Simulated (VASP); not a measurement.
Method: modified Becke-Johnson potential (mBJ), VASP's PBE PAW potentials (set 64) (plane waves; VASP).

A VASP calculation is set up with these files.

File KPOINTS:
```
Automatic mesh
0
Gamma
4 4 4
0 0 0
```

### INCAR
```
ALGO=Normal
EDIFF=1E-6
ENCUT=400
ISIF=0
ISMEAR=0
LASPH=.TRUE.
LCHARG=.FALSE.
LMAXMIX=4
LMIXTAU=.TRUE.
LREAL=Auto
LWAVE=.FALSE.
METAGGA=MBJ
NELM=200
PREC=Accurate
SIGMA=0.05
SYSTEM=Ga8As5Sb3
```

POSCAR:
```
Ga8As5Sb3
1.0
  0.0000000000   5.9290316726   5.9216782827
  5.9216782827   0.0000000000   5.9216782827
  5.9216782827   5.9290316726   0.0000000000
Ga As Sb
8 5 3
Cartesian
 11.7921029914   5.9732478360   5.9729318573
  3.0120927159   8.8493313461   5.9729318573
  2.9577260405   0.1064306424   2.9639522422
  5.8704247087   8.8493313461   8.8312638501
  5.9247913836   8.7871168665   2.9639522422
  8.9337709986   5.9732478360   8.8312638501
  8.8794043232   8.7871168665   5.9185651818
  5.9247913836   6.0354623150   5.9185651818
  1.4804195707   1.4822579181   1.4828810560
  4.4412587120   4.4467737544   1.4804195707
  4.4387972267   1.4822579181   4.4412587120
  4.4437201974   7.4112895908   4.4412587120
  7.4020978534   7.4112895908   7.3996363680
  7.4020978534   4.4463395786   4.4412587120
  1.4804195707   4.4472079303   4.4412587120
  4.4412587120   4.4467737544   7.4020978534
```

POTCAR, in this order: Ga_d As Sb (PBE.64 set). Program: vasp_std. Read from the step before: WAVECAR.

The resulting files:

**OUTCAR**
```
 ion  position               nearest neighbor table
   1  0.012  0.996  0.995-  10 2.53   9 2.54  11 2.54  15 2.65
   2  0.996  0.012  0.496-  10 2.53   9 2.54  12 2.54  14 2.65
   3  0.010  0.491  0.008-  11 2.50   9 2.50  14 2.62  16 2.63
   4  0.996  0.495  0.496-  10 2.53  11 2.54  13 2.54  14 2.65
   5  0.491  0.010  0.991-   9 2.50  12 2.50  15 2.62  16 2.63
   6  0.495  0.996  0.512-  10 2.53  12 2.54  13 2.54  15 2.65
   7  0.491  0.508  0.991-  11 2.50  13 2.50  15 2.62  16 2.63
   8  0.508  0.491  0.510-  12 2.50  13 2.50  14 2.62  16 2.63
   9  0.125  0.125  0.125-   5 2.50   3 2.50   1 2.54   2 2.54
  10  0.125  0.125  0.625-   2 2.53   4 2.53   6 2.53   1 2.53
  11  0.125  0.625  0.125-   3 2.50   7 2.50   4 2.54   1 2.54
  12  0.625  0.125  0.625-   5 2.50   8 2.50   6 2.54   2 2.54
  13  0.625  0.625  0.625-   7 2.50   8 2.50   4 2.54   6 2.54
  14  0.125  0.625  0.625-   3 2.62   8 2.62   4 2.65   2 2.65
  15  0.625  0.125  0.125-   5 2.62   7 2.62   6 2.65   1 2.65
  16  0.625  0.625  0.125-   3 2.63   5 2.63   7 2.63   8 2.63
  LATTYP: Found a body centered tetragonal cell.
 ALAT       =     8.3745177394
 C/A-ratio  =     1.4159696969
 Subroutine PRICEL returns:
 Original cell was already a primitive cell.
 Subroutine GETGRP returns: Found  8 space group operations
The static configuration has the point symmetry C_1h.
 The point group associated with its full space group is D_2d.
The dynamic configuration has the point symmetry C_1h.
 Subroutine INISYM returns: Found  8 space group operations
 Subroutine IBZKPT returns following result:
 Found     13 irreducible k-points:

 Following reciprocal coordinates:
            Coordinates               Weight
  0.000000  0.000000  0.000000      1.000000
  0.250000  0.000000  0.000000      8.000000
  0.500000  0.000000  0.000000      4.000000
  0.250000  0.250000  0.000000      4.000000
  0.500000  0.250000  0.000000     16.000000
 -0.250000  0.250000  0.000000      8.000000
  0.500000  0.500000  0.000000      2.000000
  0.250000  0.000000  0.250000      2.000000
...
```

**OSZICAR**
```
       N       E                     dE             d eps       ncg     rms          rms(c)
DAV:   1     0.233483008368E+04    0.23348E+04   -0.16729E+01  2922   0.275E+01    0.381E+00
DAV:   2     0.233482853137E+04   -0.15523E-02   -0.93095E+00  2300   0.120E+01    0.599E+00
DAV:   3     0.233512285817E+04    0.29433E+00   -0.43599E-01  2954   0.325E+00    0.596E+00
DAV:   4     0.233677519281E+04    0.16523E+01   -0.86837E-01  2248   0.414E+00    0.341E+00
DAV:   5     0.234082431384E+04    0.40491E+01   -0.77549E-01  2236   0.298E+00    0.186E+00
DAV:   6     0.234161182568E+04    0.78751E+00   -0.28284E-01  2260   0.155E+00    0.203E+00
DAV:   7     0.234149085853E+04   -0.12097E+00   -0.21028E-01  2338   0.164E+00    0.621E-01
DAV:   8     0.234131394552E+04   -0.17691E+00   -0.65832E-02  2310   0.927E-01    0.218E-01
DAV:   9     0.234139374777E+04    0.79802E-01   -0.27103E-02  2372   0.501E-01    0.221E-01
DAV:  10     0.234142922876E+04    0.35481E-01   -0.84325E-03  2382   0.303E-01    0.375E-01
DAV:  11     0.234139993002E+04   -0.29299E-01   -0.34526E-03  2558   0.331E-01    0.328E-01
DAV:  12     0.234134758144E+04   -0.52349E-01   -0.18028E-03  2614   0.214E-01    0.137E-01
DAV:  13     0.234133260052E+04   -0.14981E-01   -0.62074E-04  2478   0.117E-01    0.409E-02
DAV:  14     0.234134766061E+04    0.15060E-01   -0.12084E-04  2480   0.504E-02    0.201E-02
DAV:  15     0.234135674744E+04    0.90868E-02   -0.93239E-05  2456   0.376E-02    0.107E-02
DAV:  16     0.234136330374E+04    0.65563E-02   -0.10504E-05  2252   0.117E-02    0.797E-03
DAV:  17     0.234136457402E+04    0.12703E-02   -0.33938E-06  1942   0.767E-03    0.233E-03
DAV:  18     0.234136416999E+04   -0.40403E-03   -0.85365E-07  1306   0.678E-03    0.152E-03
DAV:  19     0.234136601247E+04    0.18425E-02   -0.55546E-07  1358   0.394E-03    0.150E-03
DAV:  20     0.234136545508E+04   -0.55738E-03   -0.14608E-07  1328   0.269E-03    0.134E-03
DAV:  21     0.234136562914E+04    0.17406E-03   -0.55101E-08  1322   0.159E-03    0.144E-03
DAV:  22     0.234136516768E+04   -0.46146E-03   -0.55535E-08  1322   0.140E-03    0.234E-04
DAV:  23     0.234136515374E+04   -0.13943E-04   -0.26599E-08  1328   0.959E-04    0.334E-04
DAV:  24     0.234136522883E+04    0.75096E-04   -0.13952E-08  1328   0.685E-04    0.155E-04
DAV:  25     0.234136529566E+04    0.66827E-04   -0.61341E-09  1310   0.515E-04    0.975E-05
DAV:  26     0.234136530086E+04    0.51974E-05   -0.25309E-09  1328   0.301E-04    0.926E-05
DAV:  27     0.234136529368E+04   -0.71771E-05   -0.18561E-09  1316   0.240E-04    0.667E-05
DAV:  28     0.234136527464E+04   -0.19046E-04   -0.10165E-09  1322   0.199E-04    0.554E-05
DAV:  29     0.234136525549E+04   -0.19146E-04   -0.53093E-10  1334   0.145E-04    0.573E-05
DAV:  30     0.234136525234E+04   -0.31486E-05   -0.28911E-10  1304   0.106E-04    0.621E-05
DAV:  31     0.234136525238E+04    0.38905E-07   -0.16312E-10  1316   0.728E-05
   1 F= 0.23413653E+04 E0= 0.23413653E+04  d E =-.632821E-11
```

### OUTCAR
```
------------------------ aborting loop because EDIFF is reached ----------------------------------------
  volume of cell :      415.82
      direct lattice vectors                 reciprocal lattice vectors
     0.000000000  5.929031673  5.921678283    -0.084435523  0.084330803  0.084435523
     5.921678283  0.000000000  5.921678283     0.084435523 -0.084330803  0.084435523
     5.921678283  5.929031673  0.000000000     0.084435523  0.084330803 -0.084435523
 POSITION                                       TOTAL-FORCE (eV/Angst)
 -----------------------------------------------------------------------------------
     11.79210      5.97325      5.97293         0.569864     -0.672866     -0.569864
      3.01209      8.84933      5.97293        -0.569864      0.672866     -0.569864
      2.95773      0.10643      2.96395        -0.035645     -1.030765      0.035645
      5.87042      8.84933      8.83126         0.569864      0.672866      0.569864
      5.92479      8.78712      2.96395         0.035645      1.030765      0.035645
      8.93377      5.97325      8.83126        -0.569864     -0.672866      0.569864
      8.87940      8.78712      5.91857        -0.035645      1.030765     -0.035645
      5.92479      6.03546      5.91857         0.035645     -1.030765     -0.035645
      1.48042      1.48226      1.48288        -0.000000     -0.000000      0.109810
      4.44126      4.44677      1.48042        -0.000000     -0.000000      0.000000
      4.43880      1.48226      4.44126        -0.109810     -0.000000     -0.000000
      4.44372      7.41129      4.44126         0.109810     -0.000000     -0.000000
      7.40210      7.41129      7.39964        -0.000000     -0.000000     -0.109810
      7.40210      4.44634      4.44126        -0.000000      0.156617      0.000000
      1.48042      4.44721      4.44126        -0.000000     -0.156617      0.000000
      4.44126      4.44677      7.40210        -0.000000     -0.000000     -0.000000
 -----------------------------------------------------------------------------------
    total drift:                                0.002429      0.002816      0.002427
  FREE ENERGIE OF THE ION-ELECTRON SYSTEM (eV)
  ---------------------------------------------------
  free  energy   TOTEN  =      2341.3652523809 eV

  energy  without entropy=     2341.3652523809  energy(sigma->0) =     2341.36525238

     CMBJ =    1.0000

     CMBJA=   -0.0120

     CMBJB=    1.0230

     CMBJE=    0.5000

    CMBJ =    1.2196
```
(Selected blocks of OUTCAR.)

**OUTCAR**
```
 val. band max:        4.0041824510   @ k =   0.0000   0.0000   0.0000

 cond. band min:       4.4551319741   @ k =   0.0000   0.0000   0.0000


 Fermi energy:         4.2205175828

 k-point     1 :       0.0000    0.0000    0.0000
  band No.  band energies     occupation
      1     -11.3543      2.00000
      2     -11.3295      2.00000
      3     -11.3294      2.00000
      4     -11.3168      2.00000
      5     -11.3167      2.00000
      6     -11.3110      2.00000
      7     -11.2873      2.00000
      8     -11.2871      2.00000
      9     -11.2865      2.00000
     10     -11.2784      2.00000
     11     -11.2784      2.00000
     12     -11.2744      2.00000
     13     -11.2210      2.00000
     14     -11.2210      2.00000
     15     -11.2192      2.00000
     16     -11.2149      2.00000
     17     -11.2149      2.00000
     18     -11.2105      2.00000
     19     -11.2105      2.00000
     20     -11.2094      2.00000
     21     -11.1759      2.00000
     22     -11.1548      2.00000
     23     -11.1528      2.00000
     24     -11.1477      2.00000
     25     -11.1476      2.00000
     26     -11.1433      2.00000
     27     -11.1259      2.00000
     28     -11.1249      2.00000
     29     -11.1247      2.00000
     30     -11.1128      2.00000
     31     -11.1128      2.00000
     32     -11.1083      2.00000
     33     -11.0576      2.00000
     34     -11.0567      2.00000
     35     -11.0567      2.00000
     36     -11.0517      2.00000
     37     -11.0489      2.00000
     38     -11.0477      2.00000
     39     -11.0477      2.00000
     40     -11.0443      2.00000
     41      -7.9235      2.00000
     42      -6.7740      2.00000
     43      -6.7739      2.00000
     44      -6.5357      2.00000
     45      -6.1949      2.00000
     46      -5.4437      2.00000
     47      -5.2815      2.00000
     48      -4.7125      2.00000
     49      -2.3651      2.00000
     50      -2.3650      2.00000
     51      -2.3621      2.00000
...
```

mBJ is a potential without an energy functional, so only the levels count. Unless said otherwise, spin-orbit coupling is left out, though it shifts the bands of the heavy elements here.

The cell's shape comes from a PBE relaxation.
